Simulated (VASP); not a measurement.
These are HSE06 screened hybrid, VASP's PBE PAW potentials (set 64) (plane waves; VASP) values and carry that method's errors.

Input for VASP

### POSCAR
```
GaIn31P32
11.9995220
  0.9999999778   0.0000000000   0.0000000000
  0.0000000000   0.9999999778   0.0000000000
  0.0000000000   0.0000000000   0.9999999778
In P Ga
31 32 1
Direct
  0.4999991514   0.0003278393   0.0000827326
  0.7500096111   0.2497491901   0.0003992941
  0.7499308323   0.9999426946   0.2502023730
  0.9999830594   0.9999729691   0.9999606449
  0.2503238054   0.2501644124   0.0003127355
  0.4999159402   0.4998163078   0.0002302926
  0.7499198466   0.7499952841   0.9999078655
  0.2502422356   0.0002958905   0.2502525250
  0.5006002864   0.2525372102   0.2525732668
  0.7478344236   0.4997977605   0.2523896284
  0.4999424172   0.0000313001   0.4999471824
  0.7478406664   0.2522834391   0.4997154432
  0.7499136268   0.9999012776   0.7499498394
  0.9998756630   0.4999204412   0.0003049417
  0.2498047098   0.7501789158   0.0003833820
  0.0001604747   0.2502118131   0.2501849083
  0.2523999787   0.5005968456   0.2523821378
  0.4997184334   0.7478935440   0.2521592774
  0.9997714095   0.0001053804   0.5000352861
  0.2522313394   0.2523593974   0.5005976163
  0.7475868961   0.7475298581   0.5007854075
  0.2500212332   0.0000467423   0.7499804517
  0.4996487160   0.2521795299   0.7479061774
  0.7479759073   0.5001385207   0.7481356411
  0.0000364298   0.7500505500   0.2501081919
  0.0000480127   0.4999523517   0.4998295593
  0.2521267833   0.7479185424   0.4995836020
  0.0002478957   0.2498486438   0.7500255527
  0.2518674396   0.5000058244   0.7481970346
  0.5003028142   0.7478735294   0.7480249769
  0.9997985818   0.7501547026   0.7498613405
  0.6246196581   0.1260489690   0.1263359499
  0.8738613912   0.3752792891   0.1262781570
  0.8738928238   0.1261928850   0.3752832402
  0.1249977271   0.1250047434   0.1250028417
  0.3751619805   0.3750854020   0.1256735720
  0.6249532585   0.6249386983   0.1252002173
  0.8749918528   0.8750461315   0.1249611655
  0.3752133549   0.1256270398   0.3752292238
  0.6176610073   0.3826340193   0.3827076809
  0.8747237955   0.6251820065   0.3753166989
  0.6249007475   0.1252113220   0.6249332561
  0.8750320804   0.3749789492   0.6250711705
  0.8750081705   0.1249226051   0.8750297883
  0.1260003291   0.6246575087   0.1261894689
  0.3753323206   0.8741349516   0.1261672382
  0.1255681579   0.3751515681   0.3750986080
  0.3823631996   0.6179622386   0.3823815431
  0.6250971618   0.8746369252   0.3753832940
  0.1260761692   0.1259462146   0.6246773150
  0.3819753693   0.3823891527   0.6182632743
  0.6176911502   0.6175306169   0.6183212582
  0.8738303559   0.8740354929   0.6246970552
  0.3752220078   0.1261114264   0.8739699380
  0.6250005611   0.3747579374   0.8751628328
  0.8740661812   0.6247672027   0.8740444248
  0.1260572577   0.8741351917   0.3753011588
  0.1250383361   0.6251427184   0.6247964130
  0.3750441500   0.8748286771   0.6249916153
  0.1260237529   0.3752145577   0.8741784912
  0.3749446631   0.6251216109   0.8752735102
  0.6246634670   0.8741015127   0.8740442841
  0.1249333382   0.8750520188   0.8750017077
  0.4998276030   0.5001507084   0.5005292987
```

KPOINTS:
```
Automatic mesh
0
Gamma
1 1 1
0 0 0
```

**INCAR**
```
# general
SYSTEM    =  GaIn31P32
PREC      =  Normal
ENCUT     =  400   # plane-wave cut-off (eV)
LREAL     =  Auto   # projection in real space or not
LASPH     =  .True.   # aspherical one-centre terms
ISYM      =  0
NELECT    =  257.0

# electronic loop
EDIFF     =  1E-5   # SCF stop (eV)
NELM      =  50   # most electronic steps
NELMIN    =  4
ALGO      =  Normal   # blocked Davidson
LMAXMIX   =  4

# smearing
ISMEAR    =  0   # Gaussian
SIGMA     =  0.05   # width (eV)

# functional
GGA       =  PE
LHFCALC   =  .True.
AEXX      =  0.25
HFSCREEN  =  0.2   # 1/Angstrom
PRECFOCK  =  Fast

# spin
ISPIN     =  2   # spin-polarised
MAGMOM    =  64*0.0156
NUPDOWN   =  1

# ions
ISIF      =  0

# output
LWAVE     =  .False.
LCHARG    =  .False.
LORBIT    =  10
```

POTCAR, in this order: In P Ga (PBE.64 set). Program: vasp_gam. Read from the step before: WAVECAR.

The resulting files:

### OUTCAR
```
 ion  position               nearest neighbor table
   1  0.500  0.000  0.000-  32 2.61  54 2.61  62 2.61  46 2.61
   2  0.750  0.250  0.000-  32 2.60  44 2.60  55 2.60  33 2.60
   3  0.750  1.000  0.250-  38 2.60  32 2.60  34 2.60  49 2.60
   4  1.000  1.000  1.000-  63 2.60  44 2.60  38 2.60  35 2.60
   5  0.250  0.250  0.000-  36 2.60  35 2.60  54 2.60  60 2.60
   6  0.500  0.500  0.000-  36 2.60  37 2.60  55 2.60  61 2.60
   7  0.750  0.750  1.000-  38 2.60  62 2.60  56 2.60  37 2.60
   8  0.250  0.000  0.250-  35 2.60  39 2.60  46 2.60  57 2.60
   9  0.501  0.253  0.253-  36 2.60  39 2.60  32 2.61  40 2.62
  10  0.748  0.500  0.252-  41 2.60  37 2.60  33 2.61  40 2.62
  11  0.500  0.000  0.500-  39 2.60  49 2.60  42 2.60  59 2.60
  12  0.748  0.252  0.500-  42 2.60  43 2.60  34 2.61  40 2.62
  13  0.750  1.000  0.750-  53 2.60  62 2.60  44 2.60  42 2.60
  14  1.000  0.500  0.000-  33 2.61  45 2.61  56 2.61  60 2.61
  15  0.250  0.750  0.000-  63 2.60  45 2.60  46 2.60  61 2.60
  16  0.000  0.250  0.250-  35 2.60  47 2.60  33 2.60  34 2.60
  17  0.252  0.501  0.252-  36 2.60  47 2.60  45 2.61  48 2.62
  18  0.500  0.748  0.252-  37 2.60  49 2.60  46 2.61  48 2.62
  19  1.000  0.000  0.500-  53 2.61  34 2.61  50 2.61  57 2.61
  20  0.252  0.252  0.501-  47 2.60  39 2.60  50 2.61  51 2.62
  21  0.748  0.748  0.501-  41 2.60  49 2.60  53 2.61  52 2.62
  22  0.250  0.000  0.750-  63 2.60  50 2.60  59 2.60  54 2.60
  23  0.500  0.252  0.748-  42 2.60  55 2.60  54 2.61  51 2.62
  24  0.748  0.500  0.748-  43 2.60  55 2.60  56 2.61  52 2.62
  25  0.000  0.750  0.250-  38 2.60  45 2.60  57 2.60  41 2.60
  26  0.000  0.500  0.500-  47 2.60  41 2.60  58 2.60  43 2.60
  27  0.252  0.748  0.500-  58 2.60  59 2.60  57 2.61  48 2.62
  28  0.000  0.250  0.750-  50 2.60  44 2.60  60 2.60  43 2.60
  29  0.252  0.500  0.748-  61 2.60  58 2.60  60 2.61  51 2.62
  30  0.500  0.748  0.748-  59 2.60  61 2.60  62 2.61  52 2.62
  31  1.000  0.750  0.750-  53 2.60  63 2.60  56 2.60  58 2.60
  32  0.625  0.126  0.126-   2 2.60   3 2.60   1 2.61   9 2.61
  33  0.874  0.375  0.126-   2 2.60  16 2.60  14 2.61  10 2.61
  34  0.874  0.126  0.375-   3 2.60  16 2.60  12 2.61  19 2.61
  35  0.125  0.125  0.125-   4 2.60   5 2.60   8 2.60  16 2.60
  36  0.375  0.375  0.126-   9 2.60   6 2.60  17 2.60   5 2.60
  37  0.625  0.625  0.125-   6 2.60  18 2.60  10 2.60   7 2.60
  38  0.875  0.875  0.125-   4 2.60   7 2.60  25 2.60   3 2.60
  39  0.375  0.126  0.375-   9 2.60  11 2.60  20 2.60   8 2.60
  40  0.618  0.383  0.383-  64 2.45   9 2.62  12 2.62  10 2.62
  41  0.875  0.625  0.375-  21 2.60  26 2.60  10 2.60  25 2.60
  42  0.625  0.125  0.625-  11 2.60  23 2.60  12 2.60  13 2.60
  43  0.875  0.375  0.625-  26 2.60  12 2.60  28 2.60  24 2.60
  44  0.875  0.125  0.875-   4 2.60  28 2.60   2 2.60  13 2.60
  45  0.126  0.625  0.126-  15 2.60  25 2.60  17 2.61  14 2.61
  46  0.375  0.874  0.126-  15 2.60   8 2.60  18 2.61   1 2.61
  47  0.126  0.375  0.375-  20 2.60  17 2.60  26 2.60  16 2.60
  48  0.382  0.618  0.382-  64 2.45  17 2.62  27 2.62  18 2.62
  49  0.625  0.875  0.375-  21 2.60  11 2.60   3 2.60  18 2.60
  50  0.126  0.126  0.625-  28 2.60  22 2.60  20 2.61  19 2.61
  51  0.382  0.382  0.618-  64 2.45  20 2.62  23 2.62  29 2.62
  52  0.618  0.618  0.618-  64 2.45  21 2.62  30 2.62  24 2.62
  53  0.874  0.874  0.625-  31 2.60  13 2.60  21 2.61  19 2.61
  54  0.375  0.126  0.874-  22 2.60   5 2.60  23 2.61   1 2.61
  55  0.625  0.375  0.875-   6 2.60  23 2.60   2 2.60  24 2.60
  56  0.874  0.625  0.874-   7 2.60  31 2.60  24 2.61  14 2.61
  57  0.126  0.874  0.375-  25 2.60   8 2.60  27 2.61  19 2.61
  58  0.125  0.625  0.625-  27 2.60  26 2.60  31 2.60  29 2.60
  59  0.375  0.875  0.625-  11 2.60  22 2.60  27 2.60  30 2.60
  60  0.126  0.375  0.874-  28 2.60   5 2.60  29 2.61  14 2.61
  61  0.375  0.625  0.875-   6 2.60  29 2.60  15 2.60  30 2.60
  62  0.625  0.874  0.874-  13 2.60   7 2.60  30 2.61   1 2.61
  63  0.125  0.875  0.875-   4 2.60  22 2.60  15 2.60  31 2.60
  64  0.500  0.500  0.501-  52 2.45  40 2.45  51 2.45  48 2.45
 Subroutine IBZKPT returns following result:
 Found      1 irreducible k-points:

 Following reciprocal coordinates:
            Coordinates               Weight
  0.000000  0.000000  0.000000      1.000000
 Subroutine IBZKPT_HF returns following result:
   k-points           NKPTS =      1   k-points in BZ     NKDIM =      1   number of bands    NBANDS=    161
   number of dos      NEDOS =    301   number of ions     NIONS =     64
   total plane-waves  NPLWV = 216000
...
```

OSZICAR:
```
       N       E                     dE             d eps       ncg     rms          rms(c)
DAV:   1    -0.312037531167E+03   -0.31204E+03   -0.15083E+01   644   0.725E+00    0.123E+01
DAV:   2    -0.312188119035E+03   -0.15059E+00   -0.70289E-01   774   0.134E+00    0.848E+00
DAV:   3    -0.312154374006E+03    0.33745E-01   -0.24734E-02   759   0.276E-01    0.495E+00
DAV:   4    -0.312138257955E+03    0.16116E-01   -0.93626E-03   736   0.147E-01    0.274E+00
DAV:   5    -0.312132663062E+03    0.55949E-02   -0.36808E-03   728   0.862E-02    0.146E+00
DAV:   6    -0.312130620046E+03    0.20430E-02   -0.85180E-04   712   0.455E-02    0.776E-01
DAV:   7    -0.312129861098E+03    0.75895E-03   -0.26623E-04   712   0.275E-02    0.406E-01
DAV:   8    -0.312129594128E+03    0.26697E-03   -0.10095E-04   695   0.177E-02    0.208E-01
DAV:   9    -0.312129505312E+03    0.88815E-04   -0.35280E-05   526   0.108E-02    0.106E-01
DAV:  10    -0.312129478138E+03    0.27174E-04   -0.16238E-05   446   0.790E-03    0.507E-02
DAV:  11    -0.312129471309E+03    0.68289E-05   -0.71823E-06   422   0.501E-03
   1 F= -.31212947E+03 E0= -.31212947E+03  d E =-.374232E-13  mag=     1.0000
```

OUTCAR:
```
------------------------ aborting loop because EDIFF is reached ----------------------------------------
  volume of cell :     1727.79
      direct lattice vectors                 reciprocal lattice vectors
    11.999521734  0.000000000  0.000000000     0.083336655  0.000000000  0.000000000
     0.000000000 11.999521734  0.000000000     0.000000000  0.083336655  0.000000000
     0.000000000  0.000000000 11.999521734     0.000000000  0.000000000  0.083336655
  FREE ENERGIE OF THE ION-ELECTRON SYSTEM (eV)
  ---------------------------------------------------
  free  energy   TOTEN  =      -312.1294713090 eV

  energy  without entropy=     -312.1294713090  energy(sigma->0) =     -312.12947131

  exchange ACFDT corr.  =         0.00000000  see jH, gK, PRB 81, 115126

 total charge

# of ion       s       p       d       tot
------------------------------------------
    1        1.181   1.392   0.231   2.804
    2        1.181   1.421   0.237   2.839
    3        1.181   1.420   0.237   2.838
    4        1.180   1.426   0.239   2.845
    5        1.181   1.420   0.237   2.838
    6        1.179   1.423   0.238   2.840
    7        1.181   1.420   0.237   2.839
    8        1.181   1.420   0.237   2.837
    9        1.180   1.409   0.233   2.822
   10        1.180   1.406   0.232   2.818
   11        1.179   1.424   0.238   2.841
   12        1.180   1.407   0.233   2.819
   13        1.181   1.421   0.237   2.840
   14        1.181   1.392   0.231   2.803
   15        1.181   1.421   0.237   2.839
   16        1.181   1.420   0.237   2.838
   17        1.180   1.409   0.233   2.822
   18        1.180   1.407   0.233   2.819
   19        1.181   1.392   0.231   2.804
   20        1.180   1.408   0.233   2.821
   21        1.180   1.408   0.233   2.821
   22        1.181   1.421   0.237   2.839
   23        1.180   1.407   0.233   2.820
   24        1.180   1.406   0.232   2.818
   25        1.181   1.420   0.237   2.837
   26        1.179   1.423   0.238   2.840
   27        1.180   1.408   0.233   2.820
   28        1.181   1.421   0.237   2.839
   29        1.179   1.406   0.232   2.817
   30        1.180   1.406   0.233   2.818
   31        1.181   1.421   0.237   2.839
   32        1.029   1.482   0.000   2.511
   33        1.029   1.482   0.000   2.510
   34        1.029   1.482   0.000   2.510
   35        1.027   1.487   0.000   2.513
   36        1.026   1.488   0.000   2.514
   37        1.027   1.487   0.000   2.513
   38        1.027   1.487   0.000   2.514
   39        1.027   1.487   0.000   2.514
   40        1.028   1.476   0.000   2.504
   41        1.027   1.487   0.000   2.514
   42        1.027   1.487   0.000   2.513
   43        1.027   1.487   0.000   2.513
   44        1.027   1.487   0.000   2.514
   45        1.029   1.482   0.000   2.510
   46        1.029   1.482   0.000   2.510
   47        1.027   1.487   0.000   2.514
   48        1.028   1.477   0.000   2.504
   49        1.027   1.487   0.000   2.513
   50        1.028   1.482   0.000   2.511
   51        1.028   1.476   0.000   2.504
   52        1.028   1.477   0.000   2.505
   53        1.028   1.482   0.000   2.511
   54        1.028   1.482   0.000   2.511
   55        1.027   1.487   0.000   2.513
   56        1.029   1.482   0.000   2.510
   57        1.028   1.482   0.000   2.510
   58        1.027   1.487   0.000   2.513
   59        1.027   1.487   0.000   2.513
   60        1.028   1.481   0.000   2.510
   61        1.027   1.487   0.000   2.513
   62        1.028   1.482   0.000   2.510
   63        1.027   1.487   0.000   2.514
   64        1.079   1.145   0.151   2.375
--------------------------------------------------
tot         70.548  92.427   7.433 170.408

 magnetization (x)

# of ion       s       p       d       tot
------------------------------------------
    1        0.019  -0.000  -0.001   0.018
    2        0.014  -0.000  -0.000   0.013
    3        0.014  -0.000  -0.000   0.013
    4        0.012  -0.000  -0.000   0.011
    5        0.014  -0.000  -0.000   0.013
    6        0.011  -0.000  -0.000   0.011
    7        0.014  -0.000  -0.000   0.013
    8        0.014  -0.000  -0.000   0.013
    9        0.015   0.000  -0.000   0.014
   10        0.014  -0.000  -0.000   0.014
   11        0.011  -0.000  -0.000   0.011
   12        0.014  -0.000  -0.000   0.014
   13        0.014  -0.000  -0.000   0.013
   14        0.019  -0.000  -0.001   0.018
   15        0.014  -0.000  -0.000   0.013
   16        0.014  -0.000  -0.000   0.013
   17        0.015   0.000  -0.000   0.014
   18        0.015  -0.000  -0.000   0.014
   19        0.019  -0.000  -0.001   0.018
   20        0.015   0.000  -0.000   0.014
   21        0.015  -0.000  -0.000   0.014
...
```
(Selected blocks of OUTCAR.)

**OUTCAR**
```
 val. band max:        3.6965302188   @ k =   0.0000   0.0000   0.0000

 cond. band min:       3.8937611009   @ k =   0.0000   0.0000   0.0000


 Fermi energy:         3.9683131829

 spin component 1

 k-point     1 :       0.0000    0.0000    0.0000
  band No.  band energies     occupation
      1      -9.4775      1.00000
      2      -8.7821      1.00000
      3      -8.6517      1.00000
      4      -8.6483      1.00000
      5      -8.6479      1.00000
      6      -8.6426      1.00000
      7      -8.6415      1.00000
      8      -8.1913      1.00000
      9      -8.0700      1.00000
     10      -8.0692      1.00000
     11      -8.0684      1.00000
     12      -8.0520      1.00000
     13      -8.0498      1.00000
     14      -8.0490      1.00000
     15      -8.0484      1.00000
     16      -8.0475      1.00000
     17      -8.0462      1.00000
     18      -8.0408      1.00000
     19      -8.0400      1.00000
     20      -7.9776      1.00000
     21      -7.9731      1.00000
     22      -7.9729      1.00000
     23      -7.9716      1.00000
     24      -7.3690      1.00000
     25      -7.3689      1.00000
     26      -7.3687      1.00000
     27      -7.3364      1.00000
     28      -7.3360      1.00000
     29      -7.3356      1.00000
     30      -7.3142      1.00000
     31      -7.3127      1.00000
     32      -7.3107      1.00000
     33      -3.5175      1.00000
     34      -3.1610      1.00000
     35      -3.1602      1.00000
     36      -3.1275      1.00000
     37      -3.0957      1.00000
     38      -3.0953      1.00000
     39      -3.0948      1.00000
     40      -3.0477      1.00000
     41      -2.9831      1.00000
     42      -2.9826      1.00000
     43      -2.9809      1.00000
     44      -2.9782      1.00000
     45      -2.9769      1.00000
     46      -2.3457      1.00000
     47      -2.2433      1.00000
     48      -2.2427      1.00000
     49      -2.2411      1.00000
...
```

The cell is charged, with a uniform compensating background. The supercell is sampled at Γ alone, which is coarse: total energies, pressure and levels can be off, energies of defects by several tenths of an eV. Unless said otherwise, spin-orbit coupling is left out, though it shifts the bands of the heavy elements here.

The cell is a supercell with a defect, built from InP (zinc blende): Ga_In, charge -1. Ga has as many valence electrons as In, so the extra electron sits in a conduction-band state spread over the whole cell, not in a level bound to the defect. The "val. band max" printed above is this filled state, so its distance to the "cond. band min" is not the band gap of InP. The cell's shape comes from a PBE relaxation.
